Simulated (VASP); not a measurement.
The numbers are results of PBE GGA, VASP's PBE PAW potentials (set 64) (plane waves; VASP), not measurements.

A VASP calculation is set up with these files.

KPOINTS:
```
Automatic mesh
0
Gamma
10 10 8
0 0 0
```

POSCAR:
```
HfB2
1
    1.6178161893    -2.7205243462     0.0000000000
    1.6178161893     2.7205243462     0.0000000000
    0.0000000000     0.0000000000     3.5961356655
Hf B
1 2
Direct
  1.0000000000   0.0000000000   0.0000000000
  0.3333330000   0.6666670000   0.5000000000
  0.6666670000   0.3333330000   0.5000000000
```

INCAR:
```
# general
SYSTEM   =  HfB2
PREC     =  Accurate
ENCUT    =  600   # plane-wave cut-off (eV)
LREAL    =  .FALSE.   # projection in real space or not
LASPH    =  .TRUE.

# electronic loop
EDIFF    =  1E-7   # SCF stop (eV)
NELM     =  100   # most electronic steps
ALGO     =  Normal   # blocked Davidson
LMAXMIX  =  6

# smearing
ISMEAR   =  1   # Methfessel-Paxton
SIGMA    =  0.1   # width (eV)

# functional
GGA      =  PE   # PBE

# ions
ISIF     =  2

# output
LWAVE    =  .FALSE.
LCHARG   =  .FALSE.
```

POTCAR, in this order: Hf_pv B (PBE.64 set). Program: vasp_std.

Output

OSZICAR:
```
       N       E                     dE             d eps       ncg     rms          rms(c)
DAV:   1     0.335973770434E+02    0.33597E+02   -0.91384E+03  3728   0.141E+03
DAV:   2    -0.266534060513E+02   -0.60251E+02   -0.56402E+02  4556   0.256E+02
DAV:   3    -0.286502794394E+02   -0.19969E+01   -0.19660E+01  4900   0.354E+01
DAV:   4    -0.286681367915E+02   -0.17857E-01   -0.17838E-01  4552   0.367E+00
DAV:   5    -0.286683481889E+02   -0.21140E-03   -0.21136E-03  4832   0.316E-01    0.466E+01
DAV:   6    -0.263930031509E+02    0.22753E+01   -0.54749E+00  4524   0.148E+01    0.350E+01
DAV:   7    -0.263512489340E+02    0.41754E-01   -0.14750E+00  4764   0.811E+00    0.122E+01
DAV:   8    -0.263047457109E+02    0.46503E-01   -0.36026E-01  4536   0.414E+00    0.155E+00
DAV:   9    -0.263002533157E+02    0.44924E-02   -0.30944E-02  4460   0.131E+00    0.260E-01
DAV:  10    -0.263001772518E+02    0.76064E-04   -0.99665E-04  4480   0.268E-01    0.333E-01
DAV:  11    -0.263001800169E+02   -0.27651E-05   -0.12409E-04  4592   0.883E-02    0.175E-01
DAV:  12    -0.263001754006E+02    0.46163E-05   -0.13052E-05  4628   0.309E-02    0.222E-02
DAV:  13    -0.263001755826E+02   -0.18200E-06   -0.52142E-07  4520   0.713E-03    0.446E-03
DAV:  14    -0.263001755966E+02   -0.13959E-07   -0.14724E-08  2716   0.107E-03
   1 F= -.26300176E+02 E0= -.26300059E+02  d E =-.348840E-03
```

OUTCAR:
```
------------------------ aborting loop because EDIFF is reached ----------------------------------------
  FORCE on cell =-STRESS in cart. coord.  units (eV):
  Direction    XX          YY          ZZ          XY          YZ          ZX
  --------------------------------------------------------------------------------------
  Total       -3.6892393     -0.9736374     -2.9792864      0.0000000      0.0000000      0.0000000
  in kB     -186.7237478    -49.2787817   -150.7908489      0.0000000      0.0000000      0.0000000
  external PRESSURE =    -128.9311261 kB  Pullay stress =       0.0000000 kB
  volume of cell :       31.66
      direct lattice vectors                 reciprocal lattice vectors
     1.617816189 -2.720524346  0.000000000     0.309058596 -0.183788100  0.000000000
     1.617816189  2.720524346  0.000000000     0.309058596  0.183788100  0.000000000
     0.000000000  0.000000000  3.596135665     0.000000000  0.000000000  0.278076272
 POSITION                                       TOTAL-FORCE (eV/Angst)
 -----------------------------------------------------------------------------------
      0.00000      0.00000      0.00000         0.000000      0.000000      0.000000
      1.61782      0.90684      1.79807         0.000000     -0.024203      0.000000
      1.61782     -0.90684      1.79807         0.000000      0.024203      0.000000
 -----------------------------------------------------------------------------------
    total drift:                                0.000000      0.000000      0.000000
  FREE ENERGIE OF THE ION-ELECTRON SYSTEM (eV)
  ---------------------------------------------------
  free  energy   TOTEN  =       -26.3001755966 eV

  energy  without entropy=      -26.2998267563  energy(sigma->0) =      -26.30005932
```
(Selected blocks of OUTCAR.)

The compound is HfB2 in the AlB2 type structure. This cell was strained or had an atom moved on purpose.
